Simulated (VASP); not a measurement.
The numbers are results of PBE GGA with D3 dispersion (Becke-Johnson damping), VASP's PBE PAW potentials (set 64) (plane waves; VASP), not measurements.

VASP ran on this input.

File KPOINTS:
```
Automatic mesh
0
Gamma
7 7 4
0 0 0
```

INCAR:
```
! general
SYSTEM  = ZrS2
PREC    = Accurate
ENCUT   = 520
LREAL   = F
LASPH   = T

! electronic loop
EDIFF   = 1E-7
NELM    = 100
ALGO    = Normal
LMAXMIX = 4

! smearing
ISMEAR  = 0
SIGMA   = 0.05

! functional
GGA     = PE
IVDW    = 12

! ions
IBRION  = 2
NSW     = 30
ISIF    = 4
EDIFFG  = -0.01

! output
LWAVE   = F
LCHARG  = F
```

POSCAR:
```
ZrS2
1
    1.7988870295    -3.1157637536     0.0000000000
    1.7988870295     3.1157637536     0.0000000000
    0.0000000000     0.0000000000     5.6602675476
Zr S
1 2
Direct
  0.0000000000   0.0000000000   0.0000000000
  0.3333330000   0.6666670000   0.2553507455
  0.6666670000   0.3333330000   0.7446492545
```

POTCAR, in this order: Zr_sv S (PBE.64 set). Program: vasp_std.

The resulting files:

**OSZICAR**
```
       N       E                     dE             d eps       ncg     rms          rms(c)
DAV:   1     0.174592137319E+03    0.17459E+03   -0.12314E+04   896   0.140E+03
DAV:   2    -0.140683583224E+02   -0.18866E+03   -0.18595E+03  1216   0.318E+02
DAV:   3    -0.230016671836E+02   -0.89333E+01   -0.89187E+01  1520   0.661E+01
DAV:   4    -0.232439689716E+02   -0.24230E+00   -0.24227E+00  1328   0.886E+00
DAV:   5    -0.232478206847E+02   -0.38517E-02   -0.38516E-02  1400   0.102E+00    0.183E+01
DAV:   6    -0.213600457743E+02    0.18878E+01   -0.78271E+00  1056   0.161E+01    0.907E+00
DAV:   7    -0.212979785719E+02    0.62067E-01   -0.67312E-01  1392   0.492E+00    0.392E+00
DAV:   8    -0.213052757243E+02   -0.72972E-02   -0.74063E-02  1256   0.191E+00    0.886E-01
DAV:   9    -0.213056267660E+02   -0.35104E-03   -0.10002E-02  1192   0.729E-01    0.418E-01
DAV:  10    -0.213058802958E+02   -0.25353E-03   -0.17203E-03  1368   0.312E-01    0.181E-01
DAV:  11    -0.213058388868E+02    0.41409E-04   -0.15864E-04  1240   0.916E-02    0.501E-02
DAV:  12    -0.213058672913E+02   -0.28405E-04   -0.62725E-05  1072   0.581E-02    0.247E-02
DAV:  13    -0.213058660312E+02    0.12601E-05   -0.31367E-06  1264   0.104E-02    0.125E-02
DAV:  14    -0.213058661925E+02   -0.16132E-06   -0.15739E-06  1256   0.738E-03    0.144E-03
DAV:  15    -0.213058662211E+02   -0.28585E-07   -0.13960E-07   880   0.242E-03
   1 F= -.22432566E+02 E0= -.22432566E+02  d E =-.224326E+02
       N       E                     dE             d eps       ncg     rms          rms(c)
DAV:   1    -0.213140145705E+02   -0.81484E-02   -0.86585E-01   896   0.501E+00    0.682E-01
DAV:   2    -0.213152080495E+02   -0.11935E-02   -0.35821E-02  1080   0.119E+00    0.309E-01
DAV:   3    -0.213150096478E+02    0.19840E-03   -0.94454E-04  1424   0.204E-01    0.190E-01
DAV:   4    -0.213149511366E+02    0.58511E-04   -0.55034E-04  1096   0.145E-01    0.324E-02
DAV:   5    -0.213149460645E+02    0.50721E-05   -0.48894E-05  1144   0.466E-02    0.205E-02
DAV:   6    -0.213149445675E+02    0.14970E-05   -0.14513E-05  1096   0.226E-02    0.934E-03
DAV:   7    -0.213149442419E+02    0.32560E-06   -0.21500E-06  1136   0.930E-03    0.242E-03
DAV:   8    -0.213149442456E+02   -0.36935E-08   -0.38870E-08   624   0.162E-03
   2 F= -.22442369E+02 E0= -.22442369E+02  d E =-.980309E-02
       N       E                     dE             d eps       ncg     rms          rms(c)
DAV:   1    -0.213159767563E+02   -0.10325E-02   -0.52035E-01   896   0.388E+00    0.533E-01
DAV:   2    -0.213167400697E+02   -0.76331E-03   -0.21792E-02  1088   0.921E-01    0.237E-01
DAV:   3    -0.213166211356E+02    0.11893E-03   -0.54661E-04  1400   0.156E-01    0.145E-01
DAV:   4    -0.213165840402E+02    0.37095E-04   -0.34097E-04  1088   0.114E-01    0.253E-02
DAV:   5    -0.213165810191E+02    0.30211E-05   -0.30286E-05  1136   0.366E-02    0.156E-02
DAV:   6    -0.213165799881E+02    0.10310E-05   -0.92305E-06  1072   0.179E-02    0.731E-03
DAV:   7    -0.213165797640E+02    0.22404E-06   -0.13149E-06  1144   0.730E-03    0.183E-03
DAV:   8    -0.213165797713E+02   -0.72962E-08   -0.25256E-08   552   0.128E-03
   3 F= -.22444556E+02 E0= -.22444556E+02  d E =-.119899E-01
       N       E                     dE             d eps       ncg     rms          rms(c)
DAV:   1    -0.213200742480E+02   -0.34945E-02   -0.17647E-01   896   0.339E+00    0.335E-01
DAV:   2    -0.213176024416E+02    0.24718E-02   -0.11086E-02  1080   0.702E-01    0.179E-01
DAV:   3    -0.213172494888E+02    0.35295E-03   -0.84567E-04  1240   0.205E-01    0.721E-02
DAV:   4    -0.213171540373E+02    0.95451E-04   -0.22610E-04  1216   0.114E-01    0.245E-02
DAV:   5    -0.213171518360E+02    0.22013E-05   -0.26017E-05  1136   0.347E-02    0.106E-02
DAV:   6    -0.213171523604E+02   -0.52440E-06   -0.27324E-06  1160   0.108E-02    0.489E-03
DAV:   7    -0.213171525527E+02   -0.19229E-06   -0.59491E-07  1096   0.522E-03    0.151E-03
DAV:   8    -0.213171525898E+02   -0.37129E-07   -0.35104E-08   552   0.154E-03
   4 F= -.22445392E+02 E0= -.22445392E+02  d E =-.836241E-03
       N       E                     dE             d eps       ncg     rms          rms(c)
DAV:   1    -0.213178442208E+02   -0.69167E-03   -0.43614E-02   896   0.169E+00    0.167E-01
DAV:   2    -0.213172346420E+02    0.60958E-03   -0.27440E-03  1104   0.347E-01    0.889E-02
DAV:   3    -0.213171472392E+02    0.87403E-04   -0.20961E-04  1232   0.102E-01    0.359E-02
DAV:   4    -0.213171234364E+02    0.23803E-04   -0.56045E-05  1192   0.566E-02    0.121E-02
DAV:   5    -0.213171229355E+02    0.50089E-06   -0.64186E-06  1160   0.171E-02    0.528E-03
DAV:   6    -0.213171230653E+02   -0.12974E-06   -0.67998E-07  1120   0.542E-03    0.244E-03
DAV:   7    -0.213171231073E+02   -0.42020E-07   -0.13594E-07   592   0.261E-03
   5 F= -.22445494E+02 E0= -.22445494E+02  d E =-.937684E-03
```

**OUTCAR**
```
------------------------ aborting loop because EDIFF is reached ----------------------------------------
 Edisp (eV)   -1.12837
  FORCE on cell =-STRESS in cart. coord.  units (eV):
  Direction    XX          YY          ZZ          XY          YZ          ZX
  --------------------------------------------------------------------------------------
  Total       0.45770     0.45770     0.45741     0.00000     0.00000    -0.00000
  in kB      11.55717    11.55717    11.54994     0.00000     0.00000    -0.00000
  external pressure =       11.55 kB  Pullay stress =        0.00 kB
  volume of cell :       63.45
      direct lattice vectors                 reciprocal lattice vectors
     1.807534743 -3.130742035 -0.000000000     0.276619856 -0.159706547  0.000000000
     1.807534743  3.130742035  0.000000000     0.276619856  0.159706547  0.000000000
    -0.000000000  0.000000000  5.606236737     0.000000000 -0.000000000  0.178372774
 POSITION                                       TOTAL-FORCE (eV/Angst)
 -----------------------------------------------------------------------------------
     -0.00000      0.00000      5.60624         0.000000      0.000000      0.000000
      1.80753      1.04358      1.46435        -0.000000     -0.000000     -0.005316
      1.80753     -1.04358      4.14189        -0.000000      0.000000      0.005316
 -----------------------------------------------------------------------------------
    total drift:                                0.000000     -0.000000      0.000000
  FREE ENERGIE OF THE ION-ELECTRON SYSTEM (eV)
  ---------------------------------------------------
  free  energy   TOTEN  =       -22.4454935474 eV

  energy  without entropy=      -22.4454935474  energy(sigma->0) =      -22.44549355

 reached required accuracy - stopping structural energy minimisation
```
(Selected blocks of OUTCAR.)

CONTCAR:
```
ZrS2
   1.00000000000000
     1.8075347426588768   -3.1307420348653445   -0.0000000000000000
     1.8075347426588768    3.1307420348653445    0.0000000000000000
    -0.0000000000000000    0.0000000000000000    5.6062367371391408
  Zr              S
     1     2
Direct
     0.0000000000000000    0.0000000000000000    1.0000000000000000
     0.3333330000000032    0.6666669999999968    0.2612001520140527
     0.6666669999999968    0.3333330000000032    0.7387998479859474
```

### OUTCAR
```
 val. band max:        5.7495924114   @ k =   0.0000   0.0000   0.0000

 cond. band min:       6.3170156723   @ k =   0.4286   0.0000   0.5000


 Fermi energy:         6.0340879729

 k-point     1 :       0.0000    0.0000    0.0000
  band No.  band energies     occupation
      1     -43.4403      2.00000
      2     -21.5283      2.00000
      3     -21.3530      2.00000
      4     -21.3529      2.00000
      5      -7.4960      2.00000
      6      -5.7388      2.00000
      7       0.6704      2.00000
      8       2.6448      2.00000
      9       2.6448      2.00000
     10       5.4181      2.00000
     11       5.4182      2.00000
     12       5.7496      2.00000
     13       7.0631      0.00000
     14       7.0631      0.00000
     15       7.7279      0.00000
     16      10.2121      0.00000

 k-point     2 :       0.1429    0.0000    0.0000
  band No.  band energies     occupation
      1     -43.4359      2.00000
      2     -21.5155      2.00000
      3     -21.4117      2.00000
      4     -21.3655      2.00000
      5      -7.2762      2.00000
      6      -5.8040      2.00000
      7       0.9731      2.00000
      8       2.4918      2.00000
      9       2.7683      2.00000
     10       4.1917      2.00000
     11       4.8916      2.00000
     12       5.5458      2.00000
     13       7.0825      0.00000
     14       7.6422      0.00000
     15       7.9778      0.00000
     16      10.0741      0.00000

 k-point     3 :       0.2857    0.0000    0.0000
  band No.  band energies     occupation
      1     -43.4260      2.00000
      2     -21.5420      2.00000
      3     -21.4853      2.00000
      4     -21.3936      2.00000
      5      -6.7453      2.00000
      6      -5.9384      2.00000
      7       1.6874      2.00000
      8       2.2027      2.00000
      9       2.6766      2.00000
     10       2.9714      2.00000
     11       4.3008      2.00000
     12       4.6404      2.00000
     13       6.7349      0.00000
...
```

The compound is ZrS2 in the 1T layered structure. This cell is one point of a volume scan, at 0.97 of the reference volume. Symmetry was kept, so distortions that lower it aren't found.
